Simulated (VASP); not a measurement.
Computed with LDA (Ceperley-Alder, Perdew-Zunger), VASP's LDA PAW potentials (set 64) (plane waves; VASP).

VASP ran on this input.

File POSCAR:
```
Cu2Se
1
    0.0000000000     2.8268027184     2.8268027184
    2.8268027184     0.0000000000     2.8268027184
    2.8268027184     2.8268027184     0.0000000000
Cu Se
2 1
Direct
  0.7500000000   0.7500000000   0.7500000000
  0.2500000000   0.2500000000   0.2500000000
  0.0000000000   0.0000000000   0.0000000000
```

INCAR:
```
SYSTEM = Cu2Se
PREC = Accurate
ENCUT = 400
EDIFF = 1E-7
NELM = 100
ALGO = Normal
LREAL = .FALSE.
LASPH = .TRUE.
ISMEAR = 0
SIGMA = 0.05
LMAXMIX = 4
LWAVE = .FALSE.
LCHARG = .FALSE.
LORBIT = 11
ICHARG = 11
```

KPOINTS:
```
k-points along high-symmetry lines
15
Line-mode
Reciprocal
  0.000000   0.000000   0.000000 ! GAMMA
  0.500000   0.000000   0.500000 ! X

  0.500000   0.000000   0.500000 ! X
  0.625000   0.250000   0.625000 ! U

  0.375000   0.375000   0.750000 ! K
  0.000000   0.000000   0.000000 ! GAMMA

  0.000000   0.000000   0.000000 ! GAMMA
  0.500000   0.500000   0.500000 ! L

  0.500000   0.500000   0.500000 ! L
  0.500000   0.250000   0.750000 ! W

  0.500000   0.250000   0.750000 ! W
  0.500000   0.000000   0.500000 ! X
```

POTCAR, in this order: Cu Se (LDA.64 set). Program: vasp_std. Read from the step before: CHGCAR.

Output

### OUTCAR
```
 ion  position               nearest neighbor table
   1  0.750  0.750  0.750-   3 2.45   3 2.45   3 2.45   3 2.45
   2  0.250  0.250  0.250-   3 2.45   3 2.45   3 2.45   3 2.45
   3  0.000  0.000  0.000-   1 2.45   1 2.45   1 2.45   1 2.45   2 2.45   2 2.45   2 2.45   2 2.45
  LATTYP: Found a face centered cubic cell.
 ALAT       =     5.6536054368
 Subroutine PRICEL returns:
 Original cell was already a primitive cell.
 Subroutine GETGRP returns: Found 48 space group operations
The static configuration has the point symmetry O_h .
The dynamic configuration has the point symmetry O_h .
 Subroutine INISYM returns: Found 48 space group operations
   k-points           NKPTS =     90   k-points in BZ     NKDIM =     90   number of bands    NBANDS=     18
   number of dos      NEDOS =    301   number of ions     NIONS =      3
   total plane-waves  NPLWV =  21952
   dimension x,y,z NGX =    28 NGY =   28 NGZ =   28
   dimension x,y,z NGXF=    56 NGYF=   56 NGZF=   56
   ions per type =               2   1
   PREC   = accura    normal or accurate (medium, high low for compatibility)
   ISTART =      0    job   : 0-new  1-cont  2-samecut
   ICHARG =     11    charge: 1-file 2-atom 10-const
   ISPIN  =      1    spin polarized calculation?
   LNONCOLLINEAR =      F non collinear calculations
   LSORBIT =      F    spin-orbit coupling
   INIWAV =      1    electr: 0-lowe 1-rand  2-diag
   ENCUT  =  400.0 eV  29.40 Ry    5.42 a.u.   6.52  6.52  6.52*2*pi/ulx,y,z
   NELM   =    100;   NELMIN=  2; NELMDL= -5     # of ELM steps
   EDIFF  = 0.1E-06   stopping-criterion for ELM
   LREAL  =      F    real-space projection
   NLSPLINE    = F    spline interpolate recip. space projectors
   LMAXMIX     =    4 max onsite mixed and CHGCAR
   VOSKOWN=      0    Vosko Wilk Nusair interpolation
   EDIFFG = 0.1E-05   stopping-criterion for IOM
   NSW    =      0    number of steps for IOM
   NBLOCK =      1;   KBLOCK =      1    inner block; outer block
   IBRION =     -1    ionic relax: 0-MD 1-quasi-New 2-CG
   NFREE  =      0    steps in history (QN), initial steepest desc. (CG)
   ISIF   =      2    stress and relaxation
   ISYM   =      2    0-nonsym 1-usesym 2-fastsym
   TEIN   =    0.0    initial temperature
...
```

File OSZICAR:
```
       N       E                     dE             d eps       ncg     rms          rms(c)
DAV:   1     0.167189246550E+03    0.16719E+03   -0.11565E+04  3264   0.195E+03
DAV:   2    -0.211844870497E+01   -0.16931E+03   -0.16494E+03  3250   0.333E+02
DAV:   3    -0.119695977067E+02   -0.98511E+01   -0.96285E+01  4030   0.102E+02
DAV:   4    -0.122799551030E+02   -0.31036E+00   -0.30607E+00  4116   0.160E+01
DAV:   5    -0.122868826326E+02   -0.69275E-02   -0.69186E-02  4024   0.199E+00
DAV:   6    -0.122870909541E+02   -0.20832E-03   -0.20814E-03  4068   0.309E-01
DAV:   7    -0.122870991099E+02   -0.81558E-05   -0.81558E-05  3960   0.551E-02
DAV:   8    -0.122870995054E+02   -0.39547E-06   -0.39587E-06  3568   0.114E-02
DAV:   9    -0.122870995263E+02   -0.20882E-07   -0.20538E-07  2574   0.249E-03
   1 F= -.12287100E+02 E0= -.12284921E+02  d E =-.435628E-02
```

**OUTCAR**
```
 val. band max:        7.1942834842   @ k =   0.0000   0.0000   0.0000

 cond. band min:       7.2073327333   @ k =   0.0357   0.0357   0.0357



 k-point     1 :       0.0000    0.0000    0.0000
  band No.  band energies     occupation
      1      -8.7303      2.00000
      2       1.2917      2.00000
      3       1.2917      2.00000
      4       1.2917      2.00000
      5       3.0120      2.00000
      6       3.0120      2.00000
      7       4.3654      2.00000
      8       4.3654      2.00000
      9       4.3654      2.00000
     10       4.8030      2.00000
     11       4.8030      2.00000
     12       6.0565      2.00000
     13       7.1943      1.27987
     14       7.1943      1.27986
     15       7.1943      1.27986
     16      10.0943      0.00000
     17      10.0943      0.00000
     18      10.0943      0.00000

 k-point     2 :       0.0357    0.0000    0.0357
  band No.  band energies     occupation
      1      -8.7178      2.00000
      2       1.2540      2.00000
      3       1.2958      2.00000
      4       1.2958      2.00000
      5       3.0152      2.00000
      6       3.0196      2.00000
      7       4.3560      2.00000
      8       4.3560      2.00000
      9       4.3654      2.00000
     10       4.7801      2.00000
     11       4.8027      2.00000
     12       6.0199      2.00000
     13       7.1354      1.95708
     14       7.1354      1.95708
     15       7.2756      0.05227
     16      10.0345      0.00000
     17      10.1720      0.00000
     18      10.1720      0.00000

 k-point     3 :       0.0714    0.0000    0.0714
  band No.  band energies     occupation
      1      -8.6807      2.00000
      2       1.1462      2.00000
      3       1.3081      2.00000
      4       1.3081      2.00000
      5       3.0249      2.00000
      6       3.0408      2.00000
      7       4.3282      2.00000
      8       4.3282      2.00000
      9       4.3651      2.00000
     10       4.7136      2.00000
...
```

The density is held fixed in this step, so its total energy and stress have no physical meaning.

The structure comes from a computed database's Cu2Se entry (Fm-3m); how it stands against other phases isn't given here. It was relaxed first, which changed the volume by -7 %.
